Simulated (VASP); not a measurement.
Given:

```yaml
crystal:
  lattice:
    - [3.04451, 0.00000, 0.00000]
    - [0.00000, 3.04451, 0.00000]
    - [0.00000, 0.00000, 3.33483]
  atoms:
    - { symbol: Ru, position: [0.50000, 0.50000, 0.50000] }
    - { symbol: Nb, position: [0.00000, 0.00000, 0.00000] }
```

Computed with PBE GGA with D3 dispersion (Becke-Johnson damping) with spin-orbit coupling, VASP's PBE PAW potentials (set 64) (plane waves; VASP). Settings: 400 eV cut-off, 11×11×10 Γ-centred mesh, Gaussian smearing of 0.050 eV, potentials Ru_pv Nb_sv.

Question: Estimate the energy per atom (σ→0).

Answer: 
The energy per atom (σ→0) is -10.701 eV/atom.

The structure comes from a measured NbRu entry (P4/mmm) of the Crystallography Open Database, whose conditions weren't checked. It was relaxed first.
